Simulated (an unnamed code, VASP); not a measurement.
# GaSb in two plane-wave programs, part 2 of 3

Wanted: the spread between two codes on one cell, functional and k mesh. The cell is taken from a series of runs on this material, whose earlier steps may have relaxed, scaled, displaced or heated it; both programs get it as it stands.

VASP 6.6.1 and the unnamed code.

So far: The starting structure; VASP: zone-centre phonons, LDA, pair 1.

## 3. The unnamed code: zone-centre phonons, LDA, pair 1

Level of this step: the unnamed code beside VASP: Kohn-Sham DFT, plane waves, LDA (unnamed code).

The unnamed code runs on its PAW soft_1 files.

The same cell, functional (in two slightly different forms) and mesh now go to the unnamed code, which takes its cutoff from its data sets.

input.yaml reads:

```yaml
crystal:
  lattice:
    - [4.1405466528, 0.0, 0.0]
    - [-2.0702733264, 3.5858185869, 0.0]
    - [0.0, 0.0, 25.2]
  atoms:
    - { symbol: Ga, position: [0.3333333333, 0.6666666667, 0.411464781] }
    - { symbol: Sb, position: [0.6666666667, 0.3333333333, 0.3821860127] }
  periodic: [true, true, false]
kpoints:
  mp_grid: { grid: [9, 9, 1] }
hamiltonian:
  xc: lda
  pseudopotentials: { kind: paw, paw: { folder: soft_1 }, xc_functional: pbe }
scf:
  occupations: { method: fixed }
output:
  eigenvalues: true
phonons:
  method: dfpt
```

Launch:

```bash
$ dft run input.yaml --threads 4 --pin off --max-ram 16384MiB --backend cpu --events-out ev --progress --plain --runs-dir out
```

Numbers of over 12 decimals in the logs are rounded to 6 here.

Output:

```text
Engine: dft, aarch64-unknown-linux-gnu
Pseudopotentials: kind: paw
Pseudopotential: Ga, paw, valence charge 13, recommended cutoff 420 eV (normal), soft_1/Ga.paw
Pseudopotential: Sb, paw, valence charge 15, recommended cutoff 420 eV (normal), soft_1/Sb.paw
Functional definition: SPW92
  exchange = slater_x
  correlation = pw_c
Crystal: 2 atoms, lattice volume = 374.151 Å³
Basis set: ecut = 420 eV, 7189 PW (Γ), exchange–correlation on 60×60×360 points (8 copies of the dense FFT grid, shifted against one another)
Bands: 18, of which v1, the nominal top of the filled ones, is band 14 counted from 1 (13 counted from 0)
Symmetry: 6 space group operations
k-points: 25 of 81 (irreducible under 2 space group operations, time reversal used)
Non-local potential: Ga, projectors of the file, l = 0: 2, l = 1: 2, l = 2: 3, l = 3: 1
Non-local potential: Sb, projectors of the file, l = 0: 2, l = 1: 2, l = 2: 2, l = 3: 1
PAW form: soft (Blöchl's): semilocal exchange-correlation on the pseudo side does not see the compensation charge
PAW frozen core: Ga, regenerated for the run's functional, and the local potential with it (the file was generated under x = pbe(κ = 0.804, μ = 0.219515), c = pbe(β = 0.066725))
PAW frozen core: Sb, regenerated for the run's functional, and the local potential with it (the file was generated under x = pbe(κ = 0.804, μ = 0.219515), c = pbe(β = 0.066725))
PAW one-centre angular grid: Ga, 590 points (default); XC on 64 Gauss nodes
PAW one-centre angular grid: Sb, 590 points (default); XC on 64 Gauss nodes
Initial density: superposition of atomic densities (neutral atoms: chi_scale 0, normalization atom)
Initial wavefunctions: pseudopotential atomic-orbital guess
Functional: x = slater, c = lda
iter 1 solved again at ethr=2.67e-3 eV; its pass at ethr=3.10e-3 eV (dr2=7.48e-1 eV) is discarded
SCF iter   1: F=—  HF=-10042.271555 eV  |F-HF|=—  |Δ(HF+E_count)|=         —  Δρ=1.14e-2  dr2=7.49e-1  ethr=2.67e-3  ⟨swp⟩=1.2  Hψ=3007  notcnv=0  defer=41
preconditioner: auto → Resta (q_TF=auto, 1.771 Å⁻¹)  ε∞=1.3  [insulator: Δε(μ)=1.575 eV  Ē_g=14.120 eV  n_scr=32 (ndim 8)  ℏωp=8.1 eV  f_vac=0.782  ε∞_Penn≈1.3  vacuum switching on, ρ_ref=1.4e-2 e/Å³]
SCF iter   2: F=—  HF=-10042.076928 eV  |F-HF|=—  |Δ(HF+E_count)|=   1.95e-1  Δρ=5.57e-3  dr2=2.44e-1  ethr=2.67e-3  ⟨swp⟩=4.4  Hψ=878  notcnv=0  defer=50
SCF iter   3: F=—  HF=-10042.080388 eV  |F-HF|=—  |Δ(HF+E_count)|=   3.46e-3  Δρ=3.75e-3  dr2=3.14e-1  ethr=8.72e-4  ⟨swp⟩=5.1  Hψ=1205  notcnv=0  defer=50
SCF iter   4: F=—  HF=-10042.027000 eV  |F-HF|=—  |Δ(HF+E_count)|=   5.34e-2  Δρ=1.01e-3  dr2=2.34e-3  ethr=8.72e-4  ⟨swp⟩=3.6  Hψ=718  notcnv=0  defer=50
SCF iter   5: F=—  HF=-10042.027543 eV  |F-HF|=—  |Δ(HF+E_count)|=   5.43e-4  Δρ=5.02e-4  dr2=3.79e-4  ethr=8.35e-6  ⟨swp⟩=3.6  Hψ=1185  notcnv=0  defer=50
SCF iter   6: F=—  HF=-10042.027486 eV  |F-HF|=—  |Δ(HF+E_count)|=   5.64e-5  Δρ=1.41e-4  dr2=3.52e-5  ethr=1.35e-6  ⟨swp⟩=2.2  Hψ=735  notcnv=0  defer=50
SCF iter   7: F=—  HF=-10042.027485 eV  |F-HF|=—  |Δ(HF+E_count)|=   1.71e-6  Δρ=4.18e-5  dr2=5.65e-6  ethr=1.26e-7  ⟨swp⟩=3.2  Hψ=933  notcnv=0  defer=50
SCF iter   8: F=—  HF=-10042.027484 eV  |F-HF|=—  |Δ(HF+E_count)|=   1.74e-7  Δρ=1.12e-5  dr2=4.01e-7  ethr=2.02e-8  ⟨swp⟩=2.5  Hψ=883  notcnv=0  defer=46
SCF iter   9: F=—  HF=-10042.027490 eV  |F-HF|=—  |Δ(HF+E_count)|=   5.93e-6  Δρ=3.03e-6  dr2=3.09e-8  ethr=1.43e-9  ⟨swp⟩=2.8  Hψ=936  notcnv=0  defer=44
SCF iter  10: F=—  HF=-10042.027490 eV  |F-HF|=—  |Δ(HF+E_count)|=   6.06e-9  Δρ=9.95e-7  dr2=3.34e-9  ethr=1.10e-10  ⟨swp⟩=2.4  Hψ=849  notcnv=0  defer=44
SCF iter  11: F=-10042.027490 eV  HF=-10042.027490 eV  |F-HF|=4.73e-11  |Δ(HF+E_count)|=  3.64e-11  Δρ=6.94e-8  dr2=1.69e-11  ethr=1.00e-12  ⟨swp⟩=19.5  Hψ=5054  notcnv=0
SCF 1 converged in 11 iterations: F = -10042.027490 eV  dr2 = 1.69e-11
  greatest PAW one-centre occupation: 0.996 electrons in one spin orbital (limit 2), on the Sb atom at site 1 (counted from 0), in its partial waves of l = 2
DFPT response loops at Γ: preconditioner auto → none (the input reference at scf.mixing.eps_inf says where Resta's filter doesn't serve); β = 0.50; Broyden in place of MSR1
SCF converged after 11 iterations
Free energy (F): -10042.027490 eV
Harris-Foulkes:  -10042.027490 eV  (|F-HF|=4.73e-11)
Internal energy: -10042.027490 eV  (E = F + TS)
E sigma→0 (E₀):  -10042.027490 eV
Fermi energy:    -4.763794 eV
--- Per-component energies (eV) ---
  E_band       = -599.626031
  E_kinetic    = 277.689133
  E_local      = -29799.657173  (includes V_loc(G=0)·N_el)
  E_nonlocal   = 301.597186
  E_hartree    = 14767.130805
  E_xc         = -161.285700
  E_vxc        = -147.168171  (∫ρ·V_xc dr)
  E_paw        = -6308.927539  (= ΣΔE_a)
  E_vpaw       = -766.348234  (= ΣTr[D̂ρ^β])
  E_aug_tail   = -0.000099  (compensation charges beyond the density's cutoff)
  E_ewald      = 10879.138604
  E_core_change = 2.287292  (= ΣΔE_core)
  E_smearing   = -0.000000  (= −TS)
  E_closure    = -0.000000  (closes the sum)
  Σ components = -10042.027490   (vs F -10042.027490, Δ=0.00e0)
--- Band table (eV; the first three rows and the last of 25) ---
  k-point 0: bands = [... 10 lower, -15.5701, -7.8459, -4.7638, -4.7638, -3.2891, -2.2751, -0.4552, -0.4552]
  k-point 1: bands = [... 10 lower, -15.4411, -7.8487, -5.9544, -5.0439, -2.4748, -2.0578 (-2.0578°), -0.5322, -0.1156]
  k-point 2: bands = [... 10 lower, -15.0637, -8.4823, -6.7435, -5.5961, -2.4948, -2.0051, -0.0265, 0.2941]
  k-point 24: bands = [... 10 lower, -14.1605, -10.2287, -7.3099, -6.0172, -3.0105, -0.2029 (-0.2029°), 0.0564, 0.5976]
  ° read free of the cell's end (the report's vacuum.weakly_bound_levels)
--- Phonons (Γ-DFPT): 4 representative perturbations + reference, on 25 of 81 k-points (Σ response iterations 14) ---
  k mesh reduced under 2 symmetry operations, with k and −k counted as one. Each operation leaves every solved perturbation unchanged. A smaller set is not used because it would not reduce the number of displacements times k-points to solve
  ASR residual: 1.345e-4 → 0.000e0 eV/Å²; symmetrization residual: 5.983e-5 eV/Å²
  ASR residual per site (eV/Å²): 1.35e-4 1.04e-4
  Γ frequencies (cm⁻¹): 0.00 0.00 0.00 140.76 263.43 263.43
  non-analytic LO–TO correction: not included (Born effective charges unavailable; polar crystals: no LO–TO splitting at Γ)
```

The job ended after 25 s (4 threads of Arm Neoverse V1, shared host; peak memory 0.98 GiB).

## 4. Side by side

Known differences besides the potentials themselves: fixed occupations in the unnamed code, narrow Gaussian smearing in VASP; the unnamed code cuts the interaction across the vacuum, VASP repeats the sheet without a dipole correction; the data sets hold 28 valence electrons in the unnamed code (on its PAW soft_1 files) and 18 in VASP; the cutoff is 420 eV in the unnamed code and 500 eV in VASP; VASP's log shows a relativistic correction to its local exchange, the unnamed code's none. Total energies have different zeros and are not compared.

Compared:

```
                  quantity  unnamed  VASP  difference
     optical mode 1 (cm⁻¹)   140.8  139.2     +1.15 %
optical mode 2 to 3 (cm⁻¹)   263.4  265.9     -0.93 %
```

Modes are paired by rising frequency, not by their patterns, so a pair may set unlike modes beside each other; they are those without the splitting of longitudinal modes. Where the cell holds vacuum, a pressure given here is an average over it and none of the material.

## 5. VASP: zone-centre phonons, LDA, pair 2

Second derivatives magnify differences that forces hide, and they need a tight electronic threshold.

INCAR reads:

```
SYSTEM = GaSb
PREC = Accurate
ENCUT = 500
EDIFF = 1E-08
NELM = 120
ISMEAR = 0
SIGMA = 0.01
LREAL = .FALSE.
ALGO = Normal
GGA = PW92
NBANDS = 15
LORBIT = 11
LWAVE = .FALSE.
LCHARG = .FALSE.
ISIF = 2
IBRION = 8
LASPH = .TRUE.
GGA_COMPAT = .FALSE.
EFERMI = MIDGAP
NELMDL = -8
KPAR = 2
```

POSCAR reads:

```
GaSb
1.0
    4.1405466527      0.0000000000      0.0000000000
   -2.0702733263      3.6967201926      0.0000000000
    0.0000000000      0.0000000000     25.2000000000
Ga Sb
1 1
Direct
    0.3351443903      0.6702887805      0.4105667505
    0.6648556098      0.3297112195      0.3830840432
```

KPOINTS reads:

```
Automatic mesh
0
Gamma
9 9 1
0 0 0
```

PAW data sets: Ga_d and Sb (LDA family, release 64).

Launch:

```bash
$ mpirun -np 2 vasp_std
```

Output:

```text
[banner, memory and clock lines left out]
running    2 mpi-ranks, on    1 nodes
[...]
[... a notice as in an earlier step ...]

 LDA part: xc-table for (Slater(with rela. corr.)+PW92), standard interpolation
 POSCAR, INCAR and KPOINTS ok, starting setup
[...]
entering main loop
       N       E                     dE             d eps       ncg     rms          rms(c)
DAV:   1     0.722939181798E+02    0.72294E+02   -0.68057E+03   926   0.818E+02
DAV:   2    -0.174769904456E+01   -0.74042E+02   -0.72131E+02   956   0.166E+02
DAV:   3    -0.761474570149E+01   -0.58670E+01   -0.58482E+01   925   0.506E+01
DAV:   4    -0.782675293413E+01   -0.21201E+00   -0.21190E+00  1091   0.110E+01
[...]
DAV:  26    -0.759808265990E+01   -0.46736E-07   -0.31286E-11   641   0.688E-05    0.126E-05
DAV:  27    -0.759808268832E+01   -0.28415E-07    0.71661E-11   676   0.525E-05    0.374E-06
DAV:  28    -0.759808269018E+01   -0.18590E-08    0.42649E-10   837   0.237E-05
   1 F= -.75980827E+01 E0= -.75980827E+01  d E =0.000000E+00
[...]
RMM:   9    -0.263954461364E-01   -0.75076E-07   -0.59859E-09  1649   0.547E-04    0.517E-05
RMM:  10    -0.263954268509E-01    0.19286E-07   -0.20803E-08  1554   0.238E-04    0.368E-05
RMM:  11    -0.263954361276E-01   -0.92767E-08   -0.72104E-10  1541   0.116E-04    0.440E-06
 first order change of Fermi-energy  -0.14305E+01
 force on displaced ion       2 direction 2 :  -0.000 -10.693  -0.116
 Linear response progress:
  Degree of freedom:   6/  6
       N       E                     dE             d eps       ncg     rms          rms(c)
RMM:   1    -0.447526435225E-01   -0.44753E-01    0.24656E-02  1423   0.128E+00
RMM:   2    -0.446584759453E-01    0.94168E-04   -0.27178E-03  1425   0.305E-01    0.498E-02
RMM:   3    -0.446244338113E-01    0.34042E-04   -0.19567E-04  1571   0.946E-02    0.235E-02
RMM:   4    -0.445875610813E-01    0.36873E-04   -0.36511E-05  1563   0.396E-02    0.867E-03
[...]
RMM:  15    -0.445654570135E-01    0.14816E-07    0.12659E-10  1487   0.931E-05    0.112E-05
RMM:  16    -0.445654901316E-01   -0.33118E-07   -0.10174E-08  1554   0.558E-05    0.523E-06
RMM:  17    -0.445654890896E-01    0.10419E-08   -0.55652E-09  1503   0.242E-05    0.306E-06
 first order change of Fermi-energy  -0.72087E+00
 force on displaced ion       2 direction 3 :  -0.000  -0.112  -2.835
 Linear response finished
```

OUTCAR, selected parts (step 5):

```text
  Total        1.4160691      0.5660991      0.0091595      0.0000000      0.0004023      0.0000000
  in kB        5.8819350      2.3514095      0.0380458      0.0000000      0.0016710      0.0000000
  external PRESSURE =       2.7571301 kB  Pullay stress =       0.0000000 kB

 POSITION                                       TOTAL-FORCE (eV/Angst)
 -----------------------------------------------------------------------------------
      0.00000      2.47787     10.34628         0.000000      0.000077      0.017552
      2.07027      1.21885      9.65372        -0.000000     -0.000077     -0.017552
 -----------------------------------------------------------------------------------
    total drift:                                0.000022     -0.000321     -0.001180

[... 2 further parts left out ...]
```

## 6. The unnamed code: zone-centre phonons, LDA, pair 2

The same cell, functional (in two slightly different forms) and mesh now go to the unnamed code, which takes its cutoff from its data sets.

The cell is taken from a series of runs on this material, whose earlier steps may have relaxed, scaled, displaced or heated it; both programs get it as it stands.

input.yaml, the sections that differ from step 3:

```yaml
crystal:
  lattice:
    - [4.1405466527, 0.0, 0.0]
    - [-2.0702733263, 3.6967201926, 0.0]
    - [0.0, 0.0, 25.2]
  atoms:
    - { symbol: Ga, position: [0.3351443903, 0.6702887805, 0.4105667505] }
    - { symbol: Sb, position: [0.6648556097, 0.3297112195, 0.3830840432] }
  periodic: [true, true, false]
# kpoints, hamiltonian, scf, output, phonons: as in step 3
```

Launch:

```bash
$ dft run input.yaml --threads 4 --pin off --max-ram 16384MiB --backend cpu --events-out ev --progress --plain --runs-dir out
```

Output:

```text
zone centre: on kpoints.mp_grid the ground state, and the responses unless they are solved on pairs of k-points, stand on 25 of the mesh's 81 k-points, reduced under 2 symmetry operations, with k and −k counted as one. Each operation leaves every solved displacement unchanged or reverses it
[...]
Crystal: 2 atoms, lattice volume = 385.722 Å³
[...]
k-point 2: bands = [... 10 lower, -15.0405, -8.6814, -6.7491, -5.5893, -2.5256, -2.0034, -0.2672, 0.2606]
  k-point 24: bands = [... 10 lower, -14.1306, -10.3086, -7.4049, -5.9586, -3.0303, -0.6501, -0.2076, 0.4603]
  ° read free of the cell's end (the report's vacuum.weakly_bound_levels)
[...]
ASR residual: 1.330e-4 → 0.000e0 eV/Å²; symmetrization residual: 2.148e-5 eV/Å²
  ASR residual per site (eV/Å²): 6.92e-5 1.33e-4
  Γ frequencies (cm⁻¹): 0.00 0.00 0.00 133.25 254.04 254.88
[...]
[key lines of the parts left out:]
SCF converged after 11 iterations
Free energy (F): -10042.062646 eV
Fermi energy:    -4.833095 eV
```

Elapsed: 35 s, on 4 threads of Arm Neoverse V1, shared host; peak memory 1 GiB.

## 7. Comparison

What differs besides the data sets and the points named for the pairs above, as far as they apply: the data sets hold 28 valence electrons in the unnamed code (on its PAW soft_1 files) and 18 in VASP. Total energies have different zeros and are not compared.

Compared:

```
             quantity  unnamed  VASP  difference
optical mode 1 (cm⁻¹)   133.2  132.3     +0.69 %
optical mode 2 (cm⁻¹)   254.0  255.9     -0.74 %
optical mode 3 (cm⁻¹)   254.9  256.9     -0.77 %
```

Modes are paired by rising frequency, not by their patterns, so a pair may set unlike modes beside each other; they are those without the splitting of longitudinal modes. Where the cell holds vacuum, a pressure given here is an average over it and none of the material.

(Part 2 of 3 ends here.)

[Lines on the potential files, build, host, timing and source positions are cut from VASP's logs without a mark.]

[Logs are printed without paths, hosts, clocks, repeated set-up lines and the standing remarks that a program may print on its own settings, such as how far it seeks lower states.]

[Hosts, paths, dates, database ids (printed as entryN), source tags and the programs' standing remarks are cut or masked in the printed files.]

[VASP runs that did not converge can be left out without a line of their own.]
